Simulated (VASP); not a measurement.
# V2NiSe4 in VASP: single point with r2SCAN

Aim: the single point of V2NiSe4 with r2SCAN.

Everything below comes from runs of VASP 6.6.1. Logs are shortened: lines on timing, memory, paths and dates and some standing lists are left out, and cuts for length are marked.

## (1) The crystal as given

The cell holds a amorphous, 7 atoms: a = 5.698 Å, b = 4.884 Å, c = 4.893 Å, α = 83.16°, β = 82.31°, γ = 84.78°.

The cell was built by a generator and needn't be a form met in nature.

## (2) Single point, r2SCAN

Input file POSCAR:

```
V2NiSe4
1.0
    5.6576460000      0.2475130000      0.6276620000
    0.1943730000      4.8671360000      0.3606040000
    0.1075900000      0.2183220000      4.8873270000
Ni V Se
1 2 4
Direct
    0.9607760000      0.0394300000      0.1288490000
    0.4449780000      0.2035300000      0.1905930000
    0.7113370000      0.6660480000      0.8894010000
    0.1979600000      0.6285870000      0.9069210000
    0.6526880000      0.1946400000      0.6595410000
    0.3141380000      0.6991250000      0.3910950000
    0.9301440000      0.4985220000      0.3544830000
```

Input file INCAR.step1:

```
  PREC = Accurate
  ENCUT = 520
  ISMEAR = -1
  SIGMA = 0.1
  LREAL = False
  LASPH = True
  NELM = 80
  NBANDS = 39
  GGA = PE
  ALGO = Normal
  EDIFF = 1E-4
  LWAVE = True
  LCHARG = False
```

Input file INCAR.step2:

```
  PREC = Accurate
  ENCUT = 520
  EDIFF = 1E-6
  ISMEAR = -1
  SIGMA = 0.1
  LREAL = False
  LASPH = True
  NELM = 80
  ALGO = Normal
  ISIF = 2
  LWAVE = False
  LCHARG = False
  METAGGA = R2SCAN
  LMIXTAU = True
  NBANDS = 39
  ISTART = 1
```

Input file KPOINTS:

```
Automatic mesh
0
Gamma
  3 4 4
  0.5 0 0
```

Potentials or basis: VASP PAW PBE potentials, release 64 (Ni, V_sv, Se).

On the command line:

```console
cat potpaw_PBE.64/Ni/POTCAR potpaw_PBE.64/V_sv/POTCAR potpaw_PBE.64/Se/POTCAR > POTCAR
cp INCAR.step1 INCAR
mpirun -np 1 vasp_std > vasp.out
cp INCAR.step2 INCAR
mpirun -np 1 vasp_std > vasp.out
```

OUTCAR:

```text
PREC = Accurate
   ENCUT = 520
   EDIFF = 1E-6
   ISMEAR = -1
   LREAL = False
   LASPH = True
   NELM = 80
   ISIF = 2
   METAGGA = R2SCAN
   ISTART = 1

 ion  position               nearest neighbor table
   1  0.961  0.039  0.129-   4 2.58   7 2.60   7 2.75   6 2.84   3 2.85   2 2.96
   2  0.445  0.204  0.191-   6 2.67   5 2.71   5 2.71   6 2.72   4 2.74   1 2.96
   3  0.711  0.666  0.889-   5 2.70   7 2.74   5 2.75   4 2.77   1 2.85
   4  0.198  0.629  0.907-   6 2.51   7 2.55   1 2.58   6 2.61   2 2.74   3 2.77
   5  0.653  0.195  0.660-   7 2.49   3 2.70   2 2.71   2 2.71   3 2.75
   6  0.314  0.699  0.391-   4 2.51   7 2.51   4 2.61   2 2.67   2 2.72   1 2.84
   7  0.930  0.499  0.354-   5 2.49   6 2.51   4 2.55   1 2.60   3 2.74   1 2.75

  LATTYP: Found a triclinic cell.
 ALAT       =     4.8933838301
 B/A-ratio  =     1.4297542152
 C/A-ratio  =     0.9981529068
 COS(alpha) =     0.0092236283
 COS(beta)  =     0.1190706643
 COS(gamma) =     0.5904607712

  Lattice vectors:

 A1 = (  -0.1075900000,  -0.2183220000,  -4.8873270000)
 A2 = (   5.5500560000,   0.0291910000,  -4.2596650000)
 A3 = (  -0.1943730000,  -4.8671360000,  -0.3606040000)

Analysis of symmetry for initial positions (statically):
=====================================================================
 Subroutine PRICEL returns:
 Original cell was already a primitive cell.

 Routine SETGRP: Setting up the symmetry group for a
 triclinic supercell.

 Subroutine GETGRP returns: Found  1 space group operations
 (whereof  1 operations were pure point group operations)
 out of a pool of  2 trial point group operations.

The static configuration has the point symmetry C_1 .

Analysis of symmetry for dynamics (positions and initial velocities):
=====================================================================
 Subroutine PRICEL returns:
 Original cell was already a primitive cell.

 Routine SETGRP: Setting up the symmetry group for a
 triclinic supercell.

 Subroutine GETGRP returns: Found  1 space group operations
 (whereof  1 operations were pure point group operations)
 out of a pool of  2 trial point group operations.

The dynamic configuration has the point symmetry C_1 .

 Subroutine INISYM returns: Found  1 space group operations
 (whereof  1 operations are pure point group operations),
 and found     1 'primitive' translations
[... 93 lines left out ...]
   NGX,Y,Z   is equivalent  to a cutoff of  12.25, 12.25, 12.23 a.u.
   NGXF,Y,Z  is equivalent  to a cutoff of  24.51, 24.51, 24.46 a.u.
 SYSTEM =  unknown system
   PREC   = accura    normal or accurate (medium, high low for compatibility)
   ISTART =      1    job   : 0-new  1-cont  2-samecut
   ICHARG =      0    charge: 1-file 2-atom 10-const
   ISPIN  =      1    spin polarized calculation?
   LNONCOLLINEAR =      F non collinear calculations
   LSORBIT =      F    spin-orbit coupling
   LASPH  =      T    aspherical Exc in radial PAW
   ENCUT  =  520.0 eV  38.22 Ry    6.18 a.u.  10.59  9.08  9.10*2*pi/ulx,y,z
   NELM   =     80;   NELMIN=  2; NELMDL=  0     # of ELM steps
   EDIFF  = 0.1E-05   stopping-criterion for ELM
   LREAL  =      F    real-space projection
[... 7 lines left out ...]
   TEBEG  =    0.0;   TEEND  =   0.0 temperature during run
   PSTRESS=    0.0 pullay stress
   NELECT =      60.0000    total number of electrons
   NUPDOWN=      -1.0000    fix difference up-down
   EMIN   =  10.00;   EMAX   =-10.00  energy-range for DOS
   EFERMI =   0.00;   METHOD = LEGACY
   ISMEAR =    -1;   SIGMA  =   0.10  broadening in eV -4-tet -1-fermi 0-gaus
   EFERMI_NEDOS =   21; number of points for ismear=-14 and -15
   IALGO  =     38    algorithm
   IMIX   =      4    mixing-type and parameters
     AMIX     =   0.40;   BMIX     =  1.00
     AMIX_MAG =   1.60;   BMIX_MAG =  1.00
  volume/ion in A,a.u.               =      19.09       128.80
  Fermi-wavevector in a.u.,A,eV,Ry     =   1.253667  2.369087 21.384010  1.571680
  Thomas-Fermi vector in A             =   2.387509
   LORBIT       =      0    0 simple, 1 ext, 2 COOP (PROOUT), +10 PAW based schemes
   METAGGA = R2SCAN    functional components
   LHFCALC =     F    Hartree Fock is set to
   AEXX    =    0.0000 exact exchange contribution
   IVDW    =     0    specifies the selected vdW correction
   LEPSILON=     F    determine dielectric tensor
   LRPA    =     F    only Hartree local field effects (RPA)
 non-spin polarized calculation
  energy-cutoff  :      520.00
  volume of cell :      133.61
 maximum number of plane-waves:      3614
   NGX = 21   NGY = 19   NGZ = 19

 number of electron      60.0000005 magnetization

 Free energy of the ion-electron system (eV)
  ---------------------------------------------------
  ext. energy  EPLUGINS =         0.00000000
  ---------------------------------------------------
  free energy    TOTEN  =       -94.30255802 eV

  energy without entropy =      -94.03645021  energy(sigma->0) =      -94.16950412

 E-fermi :   6.4311     XC(G=0): -11.2172

 val. band max:        6.4248865000   @ k =   0.1667   0.2500   0.5000
 cond. band min:       6.4449312007   @ k =   0.5000  -0.0000  -0.0000
 fundamental gap:      0.0200447008
 Fermi energy:         6.4311492913

 k-point     1 :       0.1667   -0.0000    0.0000
  band No.  band energies     occupation
      1     -61.0157      2.00000
      2     -60.9907      2.00000
      3     -33.8133      2.00000
      4     -33.7983      2.00000
      5     -33.7583      2.00000
      6     -33.7426      2.00000
[... 997 lines left out ...]
     38       7.9374      0.00000
     39       8.4081      0.00000

 [... further k-points ...]
[... 5 lines left out ...]
  --------------------------------------------------------------------------------------
  -------------------------------------------------------------------------------------
  Total       -1.9975454    -11.5994839      2.8544066      6.6296376     -2.6474128     -3.8065191
  in kB      -23.9539890   -139.0976700     34.2292217     79.5007041    -31.7470114    -45.6466810
  external PRESSURE =     -42.9408124 kB  Pullay stress =       0.0000000 kB

 VOLUME and BASIS-vectors are now :
 -----------------------------------------------------------------------------
  energy-cutoff  :      520.00
  volume of cell :      133.61
      direct lattice vectors                 reciprocal lattice vectors
     5.657646000  0.247513000  0.627662000     0.177449890 -0.006819752 -0.003601750
     0.194373000  4.867136000  0.360604000    -0.008028353  0.206450443 -0.009045620
     0.107590000  0.218322000  4.887327000    -0.022196898 -0.014356796  0.205740800

 POSITION                                       TOTAL-FORCE (eV/Angst)
 -----------------------------------------------------------------------------------
      5.45726      0.45785      1.24699        -0.102951     -0.188112     -0.064218
      2.57759      1.14236      1.28418         0.285593      0.637840     -0.319667
      4.24965      3.61199      5.03345         0.214115     -0.126226      0.910536
      1.33974      3.30642      4.78334         0.255394      0.583216     -1.820197
      3.80147      1.25288      3.70325        -1.376126     -2.262613      1.809065
      1.95525      3.56587      2.36069         2.674158      1.927685     -0.109341
      5.39746      2.73399      2.49606        -1.950183     -0.571789     -0.406177
 -----------------------------------------------------------------------------------
    total drift:                               -0.013531     -0.010634      0.012262

  FREE ENERGIE OF THE ION-ELECTRON SYSTEM (eV)
  ---------------------------------------------------
  free  energy   TOTEN  =       -94.3025580234 eV

  energy  without entropy=      -94.0364502097  energy(sigma->0) =      -94.16950412
```

OSZICAR.step1:

```text
N       E                     dE             d eps       ncg     rms          rms(c)
DAV:   1     0.609388028678E+03    0.60939E+03   -0.30313E+04  2252   0.155E+03
DAV:   2     0.189474038187E+02   -0.59044E+03   -0.57092E+03  2126   0.430E+02
DAV:   3    -0.368713067618E+02   -0.55819E+02   -0.53029E+02  2794   0.129E+02
DAV:   4    -0.392878179168E+02   -0.24165E+01   -0.23743E+01  2626   0.243E+01
DAV:   5    -0.393557840551E+02   -0.67966E-01   -0.67662E-01  2640   0.427E+00    0.224E+01
DAV:   6    -0.729154744565E+02   -0.33560E+02   -0.18953E+02  2776   0.593E+01    0.858E+01
DAV:   7    -0.403007730700E+02    0.32615E+02   -0.10692E+02  2828   0.654E+01    0.218E+01
DAV:   8    -0.357607003417E+02    0.45401E+01   -0.22266E+01  2471   0.571E+01    0.135E+01
DAV:   9    -0.360699728773E+02   -0.30927E+00   -0.93416E+00  2622   0.139E+01    0.134E+01
DAV:  10    -0.347763150521E+02    0.12937E+01   -0.21831E+00  2935   0.150E+01    0.363E+00
DAV:  11    -0.346964621332E+02    0.79853E-01   -0.51388E-01  2702   0.599E+00    0.214E+00
DAV:  12    -0.346736709725E+02    0.22791E-01   -0.88482E-02  3028   0.260E+00    0.604E-01
DAV:  13    -0.346738018527E+02   -0.13088E-03   -0.12032E-02  2801   0.628E-01    0.246E-01
DAV:  14    -0.346735019267E+02    0.29993E-03   -0.35662E-03  2656   0.553E-01    0.163E-01
DAV:  15    -0.346735360902E+02   -0.34164E-04   -0.13553E-03  2223   0.345E-01    0.135E-01
DAV:  16    -0.346734558617E+02    0.80228E-04   -0.28988E-04  1140   0.159E-01
   1 F= -.34673456E+02 E0= -.34523986E+02  d E =-.298939E+00
```

Run time: 6.9 min. Hardware: 1 thread of Intel Xeon Platinum 8559C (Emerald Rapids), shared host; peak memory 0.31 GiB.

Results:

| Item | Value |
| --- | --- |
| Free energy | -94.3026 eV |
| Pressure | -4.3 GPa |
| Largest force | 3.298 eV/Å |
| Band gap on the k mesh | none (metal or under the smearing width) |

Forces in eV/Å, atoms in the order of the input:
```
Ni  -0.103 -0.188 -0.064
V    0.286  0.638 -0.320
V    0.214 -0.126  0.911
Se   0.255  0.583 -1.820
Se  -1.376 -2.263  1.809
Se   2.674  1.928 -0.109
Se  -1.950 -0.572 -0.406
```

Levels at points of the mesh, in eV from the Fermi level:
| k point | band 27 | band 28 | band 29 | band 30 | band 31 | band 32 | band 33 | band 34 |
| --- | --- | --- | --- | --- | --- | --- | --- | --- |
| (0.50, 0.00, 0.00) | -0.77 | -0.61 | -0.39 | 0.01 | 0.19 | 0.32 | 0.64 | 0.79 |
| (0.50, 0.50, 0.00) | -0.90 | -0.66 | -0.48 | -0.44 | 0.19 | 0.42 | 0.59 | 0.71 |
| (0.50, 0.00, 0.50) | -0.96 | -0.84 | -0.56 | -0.29 | 0.02 | 0.24 | 0.42 | 0.69 |
| (0.50, 0.50, 0.50) | -0.97 | -0.86 | -0.61 | -0.13 | 0.02 | 0.31 | 0.38 | 0.41 |

Caveat: the k mesh is coarse (spacing up to 0.37 Å⁻¹), so the values aren't converged; the PAW data sets were made with another functional, which shifts forces and pressure a little; the run has no spin polarisation.
